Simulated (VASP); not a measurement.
# From VASP inputs to the unnamed code: KCaCl3 (cubic perovskite)

INCAR

```
LCHARG = .FALSE.
ALGO = Normal
NELM = 120
LWAVE = .FALSE.
ISMEAR = 0
ISIF = 2
SIGMA = 0.01
NBANDS = 28
ENCUT = 520
NSW = 0
METAGGA = R2SCAN
IBRION = -1
EDIFF = 1E-7
LREAL = .FALSE.
LASPH = .TRUE.
PREC = Accurate
```

KPOINTS

```
KPOINTS created by Atomic Simulation Environment
0
Gamma
6 6 6
0 0 0
```

KPOINTS_OPT

```
special points
4
Reciprocal
0.0000000000 0.0000000000 0.0000000000 1
0.0000000000 0.5000000000 0.0000000000 1
0.5000000000 0.5000000000 0.0000000000 1
0.5000000000 0.5000000000 0.5000000000 1
```

POSCAR

```
K  Ca Cl
 1.0000000000000000
     5.3493227444663782    0.0000000000000000   -0.0000000000000000
     0.0000000000000000    5.3493227444663782    0.0000000000000000
    -0.0000000000000000    0.0000000000000000    5.3493227444663782
 K   Ca  Cl
   1   1   3
Cartesian
  0.0000000000000000  0.0000000000000000 -0.0000000000000000
  2.6746613722331887  2.6746613722331887  2.6746613722331887
  2.6746613722331887  2.6746613722331887 -0.0000000000000000
  2.6746613722331887  0.0000000000000000  2.6746613722331887
  0.0000000000000000  2.6746613722331887  2.6746613722331887
```

VASP ran with the recommended PBE PAW datasets (40 valence electrons in the cell).

**Question.** Write an unnamed-code input for this cell and level of theory.

**Answer.** 

```yaml
crystal:
  lattice:
    - [5.3493227445, 0.0, 0.0]
    - [0.0, 5.3493227445, 0.0]
    - [0.0, 0.0, 5.3493227445]
  atoms:
    - { symbol: K, position: [0.0, 0.0, 0.0] }
    - { symbol: Ca, position: [0.5, 0.5, 0.5] }
    - { symbol: Cl, position: [0.5, 0.5, 0.0] }
    - { symbol: Cl, position: [0.5, 0.0, 0.5] }
    - { symbol: Cl, position: [0.0, 0.5, 0.5] }
kpoints:
  mp_grid: { grid: [6, 6, 6] }
  band_path:
    path: [[0.0, 0.0, 0.0], [0.0, 0.5, 0.0], [0.5, 0.5, 0.0], [0.5, 0.5, 0.5]]
    npoints: 1
hamiltonian:
  xc: r2scan
scf:
  occupations: { method: fixed }
  n_extra_bands: 5
output:
  forces: true
  stress: true
  eigenvalues: true
```

Other inputs would serve too.

```json
{"": "gap between bands v and c", "VASP": "5.52 eV", "unnamed code": "5.52 eV"}
{"": "least direct gap", "VASP": "5.81 eV", "unnamed code": "5.81 eV"}
{"": "pressure", "VASP": "0.1 GPa", "unnamed code": "0.0 GPa"}
```

Datasets and cutoffs are each program's own. VASP's cell holds 40 valence electrons and the unnamed code's 40. The unnamed code's stress includes a Pulay correction; VASP's doesn't.

Timing: the r2SCAN single point behind this (5 atoms in its input) took 3.4 min of wall time on one MPI rank of Intel Xeon Platinum 8488C. The command was `mpirun -np 1 vasp_std`. The host was shared, so the time is rough.
